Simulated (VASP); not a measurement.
A convergence study with VASP on ZrO2 (fluorite): one setting is varied, all else stays as given below, so the limit is that of these other settings. The cell's lengths are 1 % over those of the tabulated start and one atom is moved, so it is off equilibrium.

```
CELL_PARAMETERS angstrom
      0.00000     2.57045     2.57045
      2.57045     0.00000     2.57045
      2.57045     2.57045     0.00000
ATOMIC_POSITIONS crystal
  Zr 0.00000 0.00000 0.00000
  O  0.25000 0.25000 0.25000
  O  0.73821 0.76179 0.76179
```

These are PBE GGA, VASP's PBE PAW potentials (set 64) (plane waves; VASP 6.6.1) values and carry that method's errors. The tightest run used: 1000 eV cut-off, 8×8×8 Γ-centred mesh, Gaussian smearing of 0.050 eV, potentials Zr_sv O.

The reference is ENCUT = 1000, which took about 3 core-minutes. Times come from single runs on busy shared machines, so they are rough: good to a factor of about 2.

Question: Of the settings ENCUT = 250; ENCUT = 300; ENCUT = 350; ENCUT = 400; ENCUT = 450; ENCUT = 500; ENCUT = 550; ENCUT = 600; ENCUT = 650; ENCUT = 700; ENCUT = 750; ENCUT = 800; ENCUT = 850; ENCUT = 1000, which is the lowest that keeps the difference from the reference in the stress, largest component (GPa) within 0.5 from there on, and what does it cost?

Answer: ENCUT = 500; its cost over the reference is about 1/4.
```json
[
 {"setting": "ENCUT = 250", "difference in the stress, largest component (GPa)": "95.97", "cost over the reference": "about 1/8"},
 {"setting": "ENCUT = 300", "difference in the stress, largest component (GPa)": "44.18", "cost over the reference": "about 1/6"},
 {"setting": "ENCUT = 350", "difference in the stress, largest component (GPa)": "18.64", "cost over the reference": "about 1/8"},
 {"setting": "ENCUT = 400", "difference in the stress, largest component (GPa)": "6.03", "cost over the reference": "about 1/7"},
 {"setting": "ENCUT = 450", "difference in the stress, largest component (GPa)": "1.33", "cost over the reference": "about 1/3"},
 {"setting": "ENCUT = 500", "difference in the stress, largest component (GPa)": "0.20", "cost over the reference": "about 1/4"},
 {"setting": "ENCUT = 550", "difference in the stress, largest component (GPa)": "0.18", "cost over the reference": "about 1/4"},
 {"setting": "ENCUT = 600", "difference in the stress, largest component (GPa)": "0.36", "cost over the reference": "about 1/3"},
 {"setting": "ENCUT = 650", "difference in the stress, largest component (GPa)": "0.42", "cost over the reference": "about 1/3"},
 {"setting": "ENCUT = 700", "difference in the stress, largest component (GPa)": "0.36", "cost over the reference": "about 1/3"},
 {"setting": "ENCUT = 750", "difference in the stress, largest component (GPa)": "0.25", "cost over the reference": "about 1/3"},
 {"setting": "ENCUT = 800", "difference in the stress, largest component (GPa)": "0.13", "cost over the reference": "about 1/2"},
 {"setting": "ENCUT = 850", "difference in the stress, largest component (GPa)": "0.04", "cost over the reference": "within a factor of 2"},
 {"setting": "ENCUT = 1000", "difference in the stress, largest component (GPa)": "0.00", "cost over the reference": "reference"}
]
```

Left out are rungs that failed or repeat a setting and relaxations that didn't move; long series are thinned to 24 rows.

The compound is ZrO2 in the fluorite structure, the high-temperature cubic form, which is unstable at 0 K; the monoclinic form is the stable one. The cell was not relaxed at this level, it is distorted from the ideal structure.
